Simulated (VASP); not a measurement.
Computed with r2SCAN meta-GGA, VASP's PBE PAW potentials (set 64) (plane waves; VASP).

Gaps are without spin-orbit coupling.

Task: Order these relaxed crystals by band gap, smallest first: SiC, P6_3mc (186); ZnF2, P4_2/mnm (136); BP, P6_3mc (186); GaN, F-43m (216).

Result: BP, P6_3mc (186) (1.21 eV), GaN, F-43m (216) (2.12 eV), SiC, P6_3mc (186) (2.66 eV), ZnF2, P4_2/mnm (136) (4.21 eV)
